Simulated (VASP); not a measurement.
# A VASP study of CuMo (vdW-DF): structure first, properties next

What structure does CuMo take at this level, and what are its properties? The steps: full relaxation (vdW-DF), second relaxation, density, ELF and potential (vdW-DF), band structure (vdW-DF), density of states (vdW-DF) and a single point (vdW-DF), changed input. The cell is invented: it takes the structure of a Materials Project entry for TaAu (space group 123 there), with all of its atoms replaced by other elements, volume scaled by an estimate. It may not be a known or stable phase. Left out of this account: 1 further run (elastic: elastic constants of a metal on too coarse a mesh).

Main program and level: VASP 6.6.1; vdW-DF; plane waves and PAW (Mo_sv, Cu); invented cell.

## 1. Set-up

Before any relaxation, the start is as follows. Symmetry: P4/mmm, No. 123, tetragonal system. Conventional cell: a = 2.703 Å, b = 2.703 Å, c = 3.803 Å, α = 90.00°, β = 90.00°, γ = 90.00°. Mo has 8 Cu at 2.70 Å and 4 Mo at 2.70 Å nearest. Cu has 8 Mo at 2.70 Å and 4 Cu at 2.70 Å nearest. It derives from TaAu. it takes the structure of a Materials Project entry for TaAu (space group 123 there), with all of its atoms replaced by other elements, volume scaled by an estimate. Farther neighbours are not listed.

Coordinates:

```cif
data_structure
_symmetry_space_group_name_H-M 'P4/mmm'
_symmetry_Int_Tables_number 123
_cell_length_a 2.7034
_cell_length_b 2.7034
_cell_length_c 3.8030
_cell_angle_alpha 90.000
_cell_angle_beta 90.000
_cell_angle_gamma 90.000
_cell_volume 27.79
loop_
_atom_site_label
_atom_site_type_symbol
_atom_site_symmetry_multiplicity
_atom_site_Wyckoff_symbol
_atom_site_fract_x
_atom_site_fract_y
_atom_site_fract_z
_atom_site_occupancy
Mo1 Mo 1 d 0.50000 0.50000 0.50000 1
Cu1 Cu 1 a 0.00000 0.00000 0.00000 1
```

## 2. Full relaxation (vdW-DF)

Properties are meant for the cell that this level of theory prefers, so cell and atoms are relaxed first (ISIF = 3) until forces and stress are small; EDIFFG sets the threshold. The first vdW-DF uses revPBE exchange and tends to overestimate distances. LUSE_VDW switches on a nonlocal correlation term for dispersion.

Input file INCAR:

```
SYSTEM = CuMo
PREC = Accurate
ENCUT = 400
EDIFF = 1E-06
NELM = 100
ISMEAR = 1
SIGMA = 0.2
LREAL = .FALSE.
ALGO = Normal
GGA = RE
AGGAC = 0
LUSE_VDW = .TRUE.
LASPH = .TRUE.
LORBIT = 11
LWAVE = .FALSE.
LCHARG = .FALSE.
IBRION = 2
NSW = 60
ISIF = 3
EDIFFG = -0.01
```

Input file POSCAR:

```
CuMo
1.0
    2.7034400000      0.0000000000      0.0000000000
    0.0000000000      2.7034400000      0.0000000000
    0.0000000000      0.0000000000      3.8029610000
Mo Cu
1 1
Direct
    0.5000000000      0.5000000000      0.5000000000
    0.0000000000      0.0000000000      0.0000000000
```

Input file KPOINTS:

```
Automatic mesh
0
Gamma
8 8 6
0 0 0
```

The projector-augmented-wave data sets are Mo_sv and Cu (PBE family, release 64).

On the command line:

```console
mpirun -np 1 vasp_std
```

The program printed:

```text
[banner, memory and clock lines left out]
running    1 mpi-ranks, on    1 nodes
 distrk:  each k-point on    1 cores,    1 groups
 distr:  one band on    1 cores,    1 groups

 POSCAR found type information on POSCAR MoCu
 POSCAR found :  2 types and       2 ions
|                                                                             |
|               ----> ADVICE to this user running VASP <----                  |
|                                                                             |
|     You have switched on vdW-DFT.                                           |
|     This routine was written and supplied by Jiri Klimes. We recommend      |
|     that you carefully read and cite the following publications:            |
|       J. Klimes, D.R. Bowler, A. Michelides                                 |
|          J. Phys.: Cond Matt. 22 022201 (2010)                              |
|       J. Klimes, D.R. Bowler, A. Michelides                                 |
|          Phys. Rev. B. 83, 195131 (2011)                                    |
|     and references therein.                                                 |
|                                                                             |

|                                                                             |
|               ----> ADVICE to this user running VASP <----                  |
|                                                                             |
|     You enforced a specific xc type in the INCAR file but a different       |
|     [... a line on the potential file left out ...]
|     I HOPE YOU KNOW WHAT YOU ARE DOING!                                     |
|                                                                             |

 LDA part: xc-table for (Slater+PW92), standard interpolation
 POSCAR, INCAR and KPOINTS ok, starting setup
 FFT: planning ... GRIDC
 FFT: planning ... GRID_SOFT
 FFT: planning ... GRID
 WAVECAR not read
 entering main loop
       N       E                     dE             d eps       ncg     rms          rms(c)
DAV:   1     0.178583059728E+03    0.17858E+03   -0.12834E+04  2136   0.182E+03
DAV:   2    -0.330729415207E+01   -0.18189E+03   -0.17910E+03  2296   0.412E+02
DAV:   3    -0.799120227700E+01   -0.46839E+01   -0.45719E+01  2384   0.740E+01
DAV:   4    -0.806092951762E+01   -0.69727E-01   -0.69713E-01  2240   0.859E+00
DAV:   5    -0.806272530598E+01   -0.17958E-02   -0.17958E-02  2664   0.132E+00    0.161E+01
DAV:   6    -0.976306029320E+01   -0.17003E+01   -0.61680E+01  2032   0.183E+02    0.114E+01
DAV:   7    -0.640265608029E+01    0.33604E+01   -0.11290E+01  2368   0.729E+01    0.294E+00
DAV:   8    -0.646940301941E+01   -0.66747E-01   -0.20486E+00  2840   0.313E+01    0.325E+00
DAV:   9    -0.634657748578E+01    0.12283E+00   -0.12465E+00  2616   0.263E+01    0.842E-01
DAV:  10    -0.635315371526E+01   -0.65762E-02   -0.35463E-02  2408   0.167E+00    0.931E-01
DAV:  11    -0.633752186351E+01    0.15632E-01   -0.44220E-02  2664   0.496E+00    0.275E-01
DAV:  12    -0.633662378801E+01    0.89808E-03   -0.51508E-03  2928   0.145E+00    0.826E-02
DAV:  13    -0.633663584111E+01   -0.12053E-04   -0.15537E-04  2128   0.100E-01    0.820E-02
DAV:  14    -0.633663129743E+01    0.45437E-05   -0.10735E-05  2776   0.442E-02    0.353E-02
DAV:  15    -0.633661294967E+01    0.18348E-04   -0.64479E-05  2384   0.206E-01    0.116E-02
DAV:  16    -0.633661274237E+01    0.20730E-06   -0.32774E-06  1856   0.187E-02
   1 F= -.63366127E+01 E0= -.63351961E+01  d E =-.633661E+01
 curvature:   0.00 expect dE= 0.000E+00 dE for cont linesearch  0.000E+00
 trial: gam= 0.00000 g(F)=  0.000E+00 g(S)=  0.989E-01 ort = 0.000E+00 (trialstep = 0.100E+01)
 search vector abs. value=  0.989E-01
 bond charge predicted
       N       E                     dE             d eps       ncg     rms          rms(c)
DAV:   1    -0.898853066216E+01   -0.26519E+01   -0.59282E+01  2208   0.151E+02    0.119E+01
DAV:   2    -0.679954149104E+01    0.21890E+01   -0.16974E+01  2160   0.876E+01    0.555E+00
DAV:   3    -0.688867569842E+01   -0.89134E-01   -0.11898E+01  2488   0.809E+01    0.543E+00
DAV:   4    -0.641541079998E+01    0.47326E+00   -0.11818E+00  2480   0.259E+01    0.234E+00
DAV:   5    -0.634384891396E+01    0.71562E-01   -0.61825E-01  2832   0.164E+01    0.760E-01
DAV:   6    -0.633588085269E+01    0.79681E-02   -0.44192E-02  2856   0.365E+00    0.358E-01
DAV:   7    -0.633436874981E+01    0.15121E-02   -0.52684E-03  2896   0.126E+00    0.999E-02
DAV:   8    -0.633424225345E+01    0.12650E-03   -0.15586E-03  2840   0.873E-01    0.397E-02
DAV:   9    -0.633422714537E+01    0.15108E-04   -0.14610E-04  2872   0.252E-01    0.185E-02
DAV:  10    -0.633422760891E+01   -0.46354E-06   -0.47224E-06  2288   0.313E-02
   2 F= -.63342276E+01 E0= -.63326911E+01  d E =0.238513E-02
[... from here on, the cycles between the ionic steps are left out ...]
   3 F= -.63592976E+01 E0= -.63578474E+01  d E =-.226849E-01
   4 F= -.63769138E+01 E0= -.63763718E+01  d E =-.176162E-01
   5 F= -.64320373E+01 E0= -.64345752E+01  d E =-.727396E-01
   6 F= -.63106411E+01 E0= -.63105276E+01  d E =0.486565E-01
   7 F= -.64385118E+01 E0= -.64412081E+01  d E =-.792142E-01
   8 F= -.64386699E+01 E0= -.64413541E+01  d E =-.793722E-01
   9 F= -.64386613E+01 E0= -.64413581E+01  d E =-.793637E-01
  10 F= -.64386534E+01 E0= -.64413368E+01  d E =0.793149E-05
  11 F= -.64386600E+01 E0= -.64413473E+01  d E =0.133381E-05
 curvature:  -0.33 expect dE=-0.145E-04 dE for cont linesearch -0.255E-05
 trial: gam= 1.02311 g(F)=  0.851E-63 g(S)=  0.436E-04 ort =-0.751E-05 (trialstep = 0.312E+00)
 search vector abs. value=  0.359E-04
 bond charge predicted
       N       E                     dE             d eps       ncg     rms          rms(c)
DAV:   1    -0.643870279434E+01   -0.42727E-04   -0.10042E-03  2344   0.517E-01    0.474E-02
DAV:   2    -0.643869254828E+01    0.10246E-04   -0.30417E-04  2104   0.454E-01    0.334E-02
DAV:   3    -0.643867423642E+01    0.18312E-04   -0.15169E-04  2376   0.319E-01    0.150E-02
DAV:   4    -0.643867078926E+01    0.34472E-05   -0.98182E-06  2664   0.692E-02    0.603E-03
DAV:   5    -0.643867062730E+01    0.16197E-06   -0.78816E-07   992   0.181E-02
  12 F= -.64386706E+01 E0= -.64413590E+01  d E =-.106210E-04
 ZBRENT: can't locate minimum, use default step
 trial-energy change:   -0.000011  1 .order   -0.000010   -0.000011   -0.000009
 step:   1.2492(harm=  1.6922)  dis= 0.00000  next Energy=    -6.438690 (dE=-0.304E-04)
 reached required accuracy - stopping structural energy minimisation
```

It took 4.5 min on 1 MPI rank of AMD EPYC 7R43, shared host; peak memory 0.21 GiB.

The logs omit lines about the potential files and the build; timing stands in the text.

From OUTCAR (step 2):

```text
ion  position               nearest neighbor table
   1  0.500  0.500  0.500-   2 2.70   2 2.70   2 2.70   2 2.70   2 2.70   2 2.70   2 2.70   2 2.70

  LATTYP: Found a simple tetragonal cell.
 ALAT       =     2.7034400000
 C/A-ratio  =     1.4067118190

 Subroutine GETGRP returns: Found 16 space group operations
 (whereof 16 operations were pure point group operations)

The static configuration has the point symmetry D_4h.

 Found     60 irreducible k-points:

   k-points           NKPTS =     60   k-points in BZ     NKDIM =     60   number of bands    NBANDS=     16

   dimension x,y,z NGX =    18 NGY =   18 NGZ =   28
   dimension x,y,z NGXF=    36 NGYF=   36 NGZF=   56

   ENCUT  =  400.0 eV  29.40 Ry    5.42 a.u.   4.41  4.41  6.20*2*pi/ulx,y,z

   NELECT =      25.0000    total number of electrons

 k-points in reciprocal lattice and weights: Automatic mesh
   0.00000000  0.00000000  0.00000000       0.003
   0.12500000  0.00000000  0.00000000       0.010
   0.25000000  0.00000000  0.00000000       0.010
   0.37500000  0.00000000  0.00000000       0.010
   0.50000000  0.00000000  0.00000000       0.005
   0.12500000  0.12500000  0.00000000       0.010
   0.25000000  0.12500000  0.00000000       0.021
   0.37500000  0.12500000  0.00000000       0.021
   0.50000000  0.12500000  0.00000000       0.010
[...]
0.50000000  0.37500000  0.50000000       0.010
   0.50000000  0.50000000  0.50000000       0.003

 average (electrostatic) potential at core
       1 -72.0840       2 -61.7993

 E-fermi :   9.7365

 k-point     1 :       0.0000    0.0000    0.0000
  band No.  band energies     occupation
    ...
      8       6.7329      2.00000
      9       7.0550      2.00000
     10       7.0550      2.00000
     11       7.5985      2.00000
     12       7.8760      2.00000
     13      10.8649     -0.00000
     14      12.0697     -0.00000
     15      12.0697     -0.00000
     16      13.5704     -0.00000

 k-point     2 :       0.1250    0.0000    0.0000
  band No.  band energies     occupation
    ...
      9       6.9643      2.00000
     10       7.0914      2.00000
     11       7.5213      2.00000
     12       8.0648      2.00000
     13       9.4884      2.07084
     14      12.0953     -0.00000
     15      12.9913     -0.00000
     16      13.5243     -0.00000

 k-point     3 :       0.2500    0.0000    0.0000
  band No.  band energies     occupation
    ...
      9       7.1800      2.00000
     10       7.2890      2.00000
     11       7.3411      2.00000
     12       7.8905      2.00000
     13       9.1089      2.00008
     14      11.8286     -0.00000
     15      12.1594     -0.00000
     16      15.5611      0.00000

Total vdW correction in eV:      3.8372552

  Total       -0.0198605     -0.0198605      0.0142482      0.0000000      0.0000000     -0.0000000
  in kB       -1.1077473     -1.1077473      0.7947133      0.0000000      0.0000000     -0.0000000
  external PRESSURE =      -0.4735938 kB  Pullay stress =       0.0000000 kB

  energy-cutoff  :      400.00
  volume of cell :       28.73
      direct lattice vectors                 reciprocal lattice vectors
     2.613418452  0.000000000  0.000000000     0.382640598 -0.000000000  0.000000000
     0.000000000  2.613418452 -0.000000000    -0.000000000  0.382640598  0.000000000
    -0.000000000 -0.000000000  4.205738305    -0.000000000  0.000000000  0.237770381

 POSITION                                       TOTAL-FORCE (eV/Angst)
 -----------------------------------------------------------------------------------
      1.30671      1.30671      2.10287         0.000000      0.000000      0.000000
     -0.00000      2.61342      4.20574        -0.000000     -0.000000      0.000000
 -----------------------------------------------------------------------------------
    total drift:                                0.000000     -0.000000      0.000000

  FREE ENERGIE OF THE ION-ELECTRON SYSTEM (eV)
  ---------------------------------------------------
  free  energy   TOTEN  =        -6.4386706273 eV

  energy  without entropy=       -6.4467357014  energy(sigma->0) =       -6.44135899

Total vdW correction in eV:      3.8372524

 reached required accuracy - stopping structural energy minimisation

 total charge
# of ion       s       p       d       tot
------------------------------------------
    1        2.349   6.142   3.994  12.485
    2        0.456   0.431   9.133  10.020
--------------------------------------------------
tot          2.805   6.573  13.127  22.505

[... 3 further parts left out ...]
```

CONTCAR:

```
CuMo
   1.00000000000000
     2.6134184521220738    0.0000000000000000    0.0000000000000000
     0.0000000000000000    2.6134184521220738   -0.0000000000000000
    -0.0000000000000000   -0.0000000000000000    4.2057383054225053
  Mo              Cu
     1     1
Direct
     0.5000000000000000    0.5000000000000000    0.5000000000000000
     0.0000000000000000    1.0000000000000000    1.0000000000000000
```

This run has no spin polarisation. Its electron count is odd, so without a moment it is a metal by construction. The k-mesh is coarse for a metal. The PAW data sets were made with PBE, which is usual practice but a small mismatch for other functionals. The run keeps the 16 symmetry operations of its start, so it cannot find a distortion of lower symmetry.

The steps of the relaxation:

| step | energy less that of the first step (eV) | largest force (eV/Å) | pressure (GPa) | volume (Å³) |
| --- | --- | --- | --- | --- |
| 1 | 0.0000 | 0.0000 | 6.21 | 27.79 |
| 2 | 0.0024 | 0.0000 | -7.47 | 30.01 |
| 3 | -0.0227 | 0.0000 | -0.96 | 28.83 |
| 4 | -0.0403 | 0.0000 | -1.17 | 28.83 |
| 5 | -0.0954 | 0.0000 | -0.48 | 28.76 |
| 6 | 0.0260 | 0.0000 | 6.61 | 28.33 |
| 7 | -0.1019 | 0.0000 | -0.32 | 28.72 |
| 8 | -0.1021 | 0.0000 | 0.08 | 28.70 |
| 9 | -0.1020 | 0.0000 | 0.05 | 28.71 |
| 10 | -0.1020 | 0.0000 | -0.09 | 28.74 |
| 11 | -0.1020 | 0.0000 | -0.10 | 28.73 |
| 12 | -0.1021 | 0.0000 | -0.05 | 28.72 |

| conventional cell, symmetrised | before | after | change |
| --- | --- | --- | --- |
| a (Å) | 2.703 | 2.613 | -3.3 % |
| b (Å) | 2.703 | 2.613 | -3.3 % |
| c (Å) | 3.803 | 4.206 | +10.6 % |
| volume (Å³/atom) | 13.90 | 14.36 | +3.3 % |

Final coordinates:

```
Mo Cu
1.0
     2.61342    0.00000    0.00000
     0.00000    2.61342    0.00000
     0.00000    0.00000    4.20574
Mo Cu
1 1
Direct
  0.50000 0.50000 0.50000
  0.00000 0.00000 0.00000
```

This step gave:

```
electrons                       : 25
bands                           : 16
irreducible k-points            : 60
symmetry operations             : 16
free energy (TOTEN)             : -6.439 eV
energy at zero smearing         : -6.441 eV
Fermi energy                    : 9.736 eV
pressure                        : -0.04736 GPa
metallic                        : yes
SCF cycles over all ionic steps : 101
```

It ends with forces that vanish by symmetry and a pressure of -0.05 GPa.

[end of part 1 of 3]

[Lines on the potential files, build, host, timing and source positions are cut from VASP's logs without a mark.]

[Logs are printed without paths, hosts, clocks, repeated set-up lines and the standing remarks that a program may print on its own settings, such as how far it seeks lower states.]

[Hosts, paths, dates, database ids (printed as entryN), source tags and the programs' standing remarks are cut or masked in the printed files.]

[A measured line is paired with the nearest computed mode of its activity, which favours agreement.]

[In band tables of VASP the shares of atoms and orbitals are scaled to a sum of 1 inside the atoms' spheres.]
